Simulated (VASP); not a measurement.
Here is the system:

```
CELL_PARAMETERS angstrom
      2.31366    -4.00738     0.00000
      2.31366     4.00738     0.00000
      0.00000     0.00000     7.24453
ATOMIC_POSITIONS crystal
  Pb 0.00000 0.00000 0.00000
  I  0.33333 0.66667 0.25721
  I  0.66667 0.33333 0.74279
```

These are r2SCAN meta-GGA, VASP's PBE PAW potentials (set 64) (plane waves; VASP) values and carry that method's errors. Run with 400 eV cut-off, 5×5×3 Γ-centred mesh, Gaussian smearing of 0.050 eV, potentials Pb_d I.

### Question
Estimate the energy per atom (σ→0).

### Answer

The energy per atom (σ→0) is -35896 meV/atom.

The absolute energy has meaning only against runs of the same code, potentials and settings.

The compound is PbI2 in the 1T layered structure. It was relaxed first, which changed the volume by +7 %. The start is the result of an earlier pass.
